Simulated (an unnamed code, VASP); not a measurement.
# SrCoO2 (infinite layer prototype): VASP beside the unnamed code, part 2 of 2

Wanted: the spread between two codes on one cell, functional and k mesh. The cell is invented: As first built, before any earlier steps moved the atoms or strained the cell (in the runner's words): infinite layer prototype, lattice guessed from radii. It may not be a known or stable phase. The cell is taken from a series of runs on this material, whose earlier steps may have relaxed, scaled, displaced or heated it; both programs get it as it stands.

VASP 6.6.1 and the unnamed code.

So far: Set-up; the unnamed code: single point, PBE, DFT+U.

**3. VASP: single point, PBE, DFT+U**

Level of this step: PBE, DFT+U (Co d 1.4 eV), spin-polarised from an antiferromagnetic start; plane waves and PAW (Sr_sv, Co, O); invented cell (VASP).

The same cell, functional, mesh and smearing now go to VASP, with its own data sets.

Lines of VASP's logs that name or quote its potential files are left out.

Input file INCAR:

```
SYSTEM = SrCoO2
PREC = Accurate
ENCUT = 520
EDIFF = 1E-06
NELM = 200
ISMEAR = -1
SIGMA = 0.05
LREAL = .FALSE.
ALGO = Normal
GGA = PE
NBANDS = 43
ISPIN = 2
MAGMOM = 0 -0 2.29 -2.29 0.16 -0.16 0 -0
LDAU = .TRUE.
LDAUTYPE = 2
LDAUL = -1 2 -1
LDAUU = 0 1.4 0
LDAUJ = 0 0 0
LDAUPRINT = 1
LASPH = .TRUE.
LMAXMIX = 4
LORBIT = 11
LWAVE = .FALSE.
LCHARG = .FALSE.
ISIF = 2
GGA_COMPAT = .FALSE.
KPAR = 2
```

Input file POSCAR:

```
SrCoO2
1.0
   -3.9370638530     -0.0371764960      0.0000000000
   -0.0371764960     -3.9370638530     -3.4152010440
   -0.0371764960     -3.9370638530      3.4152010440
Sr Co O
2 2 4
Direct
    0.5000000000      0.0000000000      0.5000000000
    0.5000000000      0.5000000000      0.0000000000
    0.0000000000      0.5000000000      0.5000000000
    0.0000000000      0.0000000000      0.0000000000
    0.5000000000      0.5000000000      0.5000000000
    0.5000000000      0.0000000000      0.0000000000
    0.0000000000      0.2500000000      0.2500000000
    0.0000000000      0.7500000000      0.7500000000
```

Input file KPOINTS:

```
Automatic mesh
0
Gamma
10 8 8
0 0 0
```

PAW data sets: Sr_sv, Co and O (PBE family, release 64).

Run with:

```sh
$ mpirun -np 2 vasp_std
```

Numbers of over 12 decimals in the logs are rounded to 6 here.

Log:

```text
[banner, memory and clock lines left out]
running    2 mpi-ranks, on    1 nodes
 distrk:  each k-point on    1 cores,    2 groups
 distr:  one band on    1 cores,    1 groups

 POSCAR found type information on POSCAR SrCoO
 POSCAR found :  3 types and       8 ions
 LDA part: xc-table for (Slater+PW92), standard interpolation
 POSCAR, INCAR and KPOINTS ok, starting setup
 FFT: planning ... GRIDC
 FFT: planning ... GRID_SOFT
 FFT: planning ... GRID
 WAVECAR not read
 entering main loop
       N       E                     dE             d eps       ncg     rms          rms(c)
DAV:   1     0.660764709226E+03    0.66076E+03   -0.28616E+04 32008   0.154E+03
DAV:   2     0.253211555976E+02   -0.63544E+03   -0.57977E+03 34061   0.410E+02
DAV:   3    -0.567833055660E+02   -0.82104E+02   -0.79200E+02 39210   0.159E+02
DAV:   4    -0.618519524208E+02   -0.50686E+01   -0.50171E+01 50016   0.344E+01
DAV:   5    -0.621109879674E+02   -0.25904E+00   -0.25864E+00 52157   0.653E+00    0.418E+01
DAV:   6    -0.651749471519E+02   -0.30640E+01   -0.14868E+02 43966   0.110E+02    0.640E+01
DAV:   7    -0.487190165994E+02    0.16456E+02   -0.59357E+01 41343   0.107E+02    0.190E+01
DAV:   8    -0.491771901799E+02   -0.45817E+00   -0.79129E+00 39584   0.156E+01    0.111E+01
DAV:   9    -0.491883128980E+02   -0.11123E-01   -0.11884E+00 51410   0.121E+01    0.439E+00
DAV:  10    -0.492607148238E+02   -0.72402E-01   -0.30343E-01 43938   0.399E+00    0.143E+00
DAV:  11    -0.492689680010E+02   -0.82532E-02   -0.74702E-02 48571   0.290E+00    0.701E-01
DAV:  12    -0.492843986886E+02   -0.15431E-01   -0.15109E-02 45050   0.983E-01    0.788E-01
DAV:  13    -0.492922153889E+02   -0.78167E-02   -0.24059E-03 47375   0.399E-01    0.885E-01
DAV:  14    -0.492816763881E+02    0.10539E-01   -0.43660E-03 46562   0.648E-01    0.786E-01
[...]
DAV:  18    -0.492706556854E+02   -0.16206E-03   -0.30633E-03 45531   0.361E-01    0.128E-01
DAV:  19    -0.492705696998E+02    0.85986E-04   -0.95989E-04 47942   0.255E-01    0.849E-02
DAV:  20    -0.492705698098E+02   -0.11000E-06   -0.47949E-04 47560   0.183E-01    0.605E-02
DAV:  21    -0.492706276068E+02   -0.57797E-04   -0.43974E-04 48011   0.192E-01    0.351E-02
DAV:  22    -0.492706634767E+02   -0.35870E-04   -0.25971E-04 49024   0.133E-01    0.170E-02
DAV:  23    -0.492706748824E+02   -0.11406E-04   -0.41307E-05 46697   0.471E-02    0.933E-03
DAV:  24    -0.492706781722E+02   -0.32898E-05   -0.82878E-06 35001   0.311E-02    0.580E-03
DAV:  25    -0.492706783263E+02   -0.15408E-06   -0.25496E-06 23217   0.148E-02
   1 F= -.49270678E+02 E0= -.49248646E+02  d E =-.440642E-01  mag=    -0.0000
```

Hardware: 2 MPI ranks of Intel Xeon 6975P-C (Granite Rapids), shared host.

OUTCAR, selected parts (step 3):

```text
ion  position               nearest neighbor table
   1  0.500  0.000  0.500-   5 2.61   6 2.61   7 2.61   8 2.61   6 2.61   5 2.61   7 2.61   8 2.61
                             3 3.24   4 3.24   3 3.24   4 3.24   3 3.29   4 3.29   4 3.29   3 3.29
   2  0.500  0.500  0.000-   5 2.61   6 2.61   7 2.61   8 2.61   5 2.61   6 2.61   7 2.61   8 2.61
                             3 3.24   4 3.24   4 3.24   3 3.24   3 3.29   4 3.29   3 3.29   4 3.29
   3  0.000  0.500  0.500-   5 1.97   7 1.97   8 1.97   5 1.97   1 3.24   1 3.24   2 3.24   2 3.24
                             1 3.29   2 3.29   2 3.29   1 3.29
   4  0.000  0.000  0.000-   6 1.97   7 1.97   8 1.97   6 1.97   2 3.24   1 3.24   2 3.24   1 3.24
                             1 3.29   2 3.29   1 3.29   2 3.29
   5  0.500  0.500  0.500-   3 1.97   3 1.97   1 2.61   2 2.61   1 2.61   2 2.61
   6  0.500  0.000  0.000-   4 1.97   4 1.97   1 2.61   1 2.61   2 2.61   2 2.61
   7  0.000  0.250  0.250-   3 1.97   4 1.97   1 2.61   2 2.61   1 2.61   2 2.61
   8  0.000  0.750  0.750-   3 1.97   4 1.97   1 2.61   2 2.61   1 2.61   2 2.61

  LATTYP: Found a base centered monoclinic cell.
 ALAT       =     7.8744787445
 B/A-ratio  =     0.8674100610
 C/A-ratio  =     0.5000000000
 COS(beta)  =    -0.0188837077

 Subroutine GETGRP returns: Found  4 space group operations
 (whereof  4 operations were pure point group operations)

The static configuration has the point symmetry C_2h.

 Found    186 irreducible k-points:

   k-points           NKPTS =    186   k-points in BZ     NKDIM =    186   number of bands    NBANDS=     43

   dimension x,y,z NGX =    30 NGY =   40 NGZ =   40
   dimension x,y,z NGXF=    60 NGYF=   80 NGZF=   80

   ENCUT  =  520.0 eV  38.22 Ry    6.18 a.u.   7.32  9.69  9.69*2*pi/ulx,y,z

   NELECT =      62.0000    total number of electrons

 k-points in reciprocal lattice and weights: Automatic mesh
   0.00000000  0.00000000  0.00000000       0.002
   0.10000000 -0.00000000 -0.00000000       0.003
   0.20000000 -0.00000000 -0.00000000       0.003
   0.30000000 -0.00000000 -0.00000000       0.003
   0.40000000 -0.00000000 -0.00000000       0.003
   0.50000000 -0.00000000 -0.00000000       0.002
   0.00000000  0.12500000  0.00000000       0.006
   0.10000000  0.12500000  0.00000000       0.006
   0.20000000  0.12500000  0.00000000       0.006
[...]
o =  0.9547  v =  0.0000  0.0000  0.0000  0.0000  0.0000 -0.0000  0.5319  0.0000  0.8468 -0.0000      0.0000  0.0000  0.0000  0.0000  0.0000  0.0000  0.0000  0.0000  0.0000  0.0000
  o =  0.9696  v =  0.0000  0.0000  0.0000  0.0000  0.0000 -0.9988 -0.0000 -0.0043  0.0000  0.0493      0.0000  0.0000  0.0000  0.0000  0.0000  0.0000  0.0000  0.0000  0.0000  0.0000

 average (electrostatic) potential at core
       1 -34.7980       2 -34.7980       3 -84.1261       4 -84.1261       5 -70.2588
       6 -70.2588       7 -70.3357       8 -70.3357

 E-fermi :   4.8072

 spin component 1
 k-point     1 :       0.0000    0.0000    0.0000
  band No.  band energies     occupation
    ...
     28       2.8514      1.00000
     29       2.9743      1.00000
     30       3.7334      1.00000
     31       3.8621      1.00000
     32       4.5040      0.99768
     33       5.6493      0.00000
     34       6.0093      0.00000
     35       6.4846      0.00000
     36       8.2661      0.00000
     37       8.9546      0.00000
    ...

 k-point     2 :       0.1000   -0.0000   -0.0000
  band No.  band energies     occupation
    ...
     28       2.9980      1.00000
     29       3.2975      1.00000
     30       3.8799      1.00000
     31       3.8949      1.00000
     32       4.5819      0.98908
     33       5.6584      0.00000
     34       6.1673      0.00000
     35       6.7272      0.00000
     36       7.8323      0.00000
     37       9.1304      0.00000
    ...

 k-point     3 :       0.2000   -0.0000   -0.0000
  band No.  band energies     occupation
    ...
     28       3.1906      1.00000
     29       3.7149      1.00000
     30       4.0238      1.00000
     31       4.1976      0.99999
     32       4.7755      0.65370
     33       5.6827      0.00000
     34       6.5852      0.00000
     35       7.0515      0.00000
     36       7.3127      0.00000
     37       9.5787      0.00000
    ...

 k-point     4 :       0.3000   -0.0000   -0.0000
  band No.  band energies     occupation
    ...
     27       3.2328      1.00000
     28       3.3789      1.00000
     29       3.8670      1.00000
     30       4.2760      0.99998
     31       4.5370      0.99553
     32       4.9989      0.02118
     33       5.7070      0.00000
     34       6.3187      0.00000
     35       7.1438      0.00000
     36       7.9653      0.00000
    ...

 k-point     5 :       0.4000   -0.0000   -0.0000
  band No.  band energies     occupation
    ...
     26       3.2611      1.00000
     27       3.5135      1.00000
     28       3.5712      1.00000
     29       3.9191      1.00000
     30       4.4554      0.99912
     31       4.8311      0.38311
     32       5.1715      0.00069
     33       5.5933      0.00000
     34       5.8648      0.00000
     35       7.6379      0.00000
    ...

 k-point     6 :       0.5000   -0.0000   -0.0000
  band No.  band energies     occupation
    ...
     26       3.3903      1.00000
     27       3.5633      1.00000
     28       3.7183      1.00000
     29       3.9350      1.00000
     30       4.5154      0.99709
     31       5.0278      0.01200
     32       5.2363      0.00019
     33       5.3183      0.00004
     34       5.8280      0.00000
     35       7.8413      0.00000
    ...

  Total        0.1693320     -0.2619501      3.1304628     -0.7166468      0.0000000      0.0000000
  in kB        2.5626971     -3.9643927     47.3769029    -10.8458419      0.0000000      0.0000000
  external PRESSURE =      15.3250691 kB  Pullay stress =       0.0000000 kB

  energy-cutoff  :      520.00
  volume of cell :      105.87
      direct lattice vectors                 reciprocal lattice vectors
    -3.937063853 -0.037176496  0.000000000    -0.254019038  0.002398624  0.000000000
    -0.037176496 -3.937063853 -3.415201044     0.001199312 -0.127009519 -0.146404265
    -0.037176496 -3.937063853  3.415201044     0.001199312 -0.127009519  0.146404265

 POSITION                                       TOTAL-FORCE (eV/Angst)
 -----------------------------------------------------------------------------------
     -1.98712     -1.98712      1.70760         0.000000      0.000000     -0.000000
     -1.98712     -1.98712     -1.70760        -0.000000     -0.000000     -0.000000
     -0.03718     -3.93706      0.00000        -0.000000     -0.000000      0.000000
      0.00000      0.00000      0.00000         0.000000     -0.000000      0.000000
     -2.00571     -3.95565      0.00000         0.000000      0.000000     -0.000000
     -1.96853     -0.01859      0.00000         0.000000      0.000000      0.000000
     -0.01859     -1.96853      0.00000        -0.000000     -0.000000      0.000000
     -0.05576     -5.90560      0.00000         0.000000     -0.000000      0.000000
 -----------------------------------------------------------------------------------
    total drift:                               -0.000000     -0.000000      0.000000

  FREE ENERGIE OF THE ION-ELECTRON SYSTEM (eV)
  ---------------------------------------------------
  free  energy   TOTEN  =       -49.2706783263 eV

  energy  without entropy=      -49.2266141747  energy(sigma->0) =      -49.24864625

 total charge
# of ion       s       p       d       tot
------------------------------------------
    1        2.009   5.815   0.251   8.075
    2        2.009   5.815   0.251   8.075
    3        0.383   0.428   7.195   8.006
    4        0.383   0.428   7.195   8.006
    5        1.557   3.430   0.000   4.988
    6        1.557   3.430   0.000   4.988
    7        1.557   3.438   0.000   4.995
    8        1.557   3.438   0.000   4.995
--------------------------------------------------
tot         11.014  26.224  14.891  52.128

 magnetization (x)
# of ion       s       p       d       tot
------------------------------------------
    1        0.000   0.000   0.000   0.000
    2        0.000   0.000   0.000   0.000
    3        0.003   0.010   2.028   2.041
    4       -0.003  -0.010  -2.028  -2.041
    5        0.009   0.096   0.000   0.106
    6       -0.009  -0.096   0.000  -0.106
    7        0.000   0.000   0.000   0.000
    8        0.000   0.000   0.000   0.000
--------------------------------------------------
tot          0.000   0.000   0.000   0.000

[... 1 further part left out ...]
```

The magnetic state follows from one typed start and may not be the lowest.

**4. Comparison**

Known differences besides the potentials themselves: VASP starts from the moments at which the unnamed code ended; U acts on the PAW sphere in VASP and on atomic orbitals in the unnamed code, so only states and trends compare; the data sets hold 78 valence electrons in the unnamed code (on its default PAW (the set named soft_2) files) and 62 in VASP; the cutoff is 420 eV in the unnamed code and 520 eV in VASP; site moments are counted in spheres of each program's own size. Total energies have different zeros and are not compared.

Both answers:

```tsv
quantity	unnamed code	VASP	difference
moment on Co4 (μB)	-2.29	-2.04	-0.25
moment on Co3 (μB)	2.29	2.04	+0.25
moment on O6 (μB)	-0.16	-0.11	-0.05
moment on O5 (μB)	0.16	0.11	+0.05
```

**5. Outcome**

- difference in moment on Co4 (single point, PBE, DFT+U): -0.25 μB

**Reading.** The difference in moment on Co4 is -0.25 μB (single point, PBE, DFT+U). The data sets hold unlike numbers of valence electrons (78 in the unnamed code and 62 in VASP), so part of the differences may come from the potentials. How closely two codes agree says nothing of how well the functional describes the real material.

[Lines on the potential files, build, host, timing and source positions are cut from VASP's logs without a mark.]

[Logs are printed without paths, hosts, clocks, repeated set-up lines and the standing remarks that a program may print on its own settings, such as how far it seeks lower states.]

[Hosts, paths, dates, database ids (printed as entryN), source tags and the programs' standing remarks are cut or masked in the printed files.]

[VASP runs that did not converge can be left out without a line of their own.]
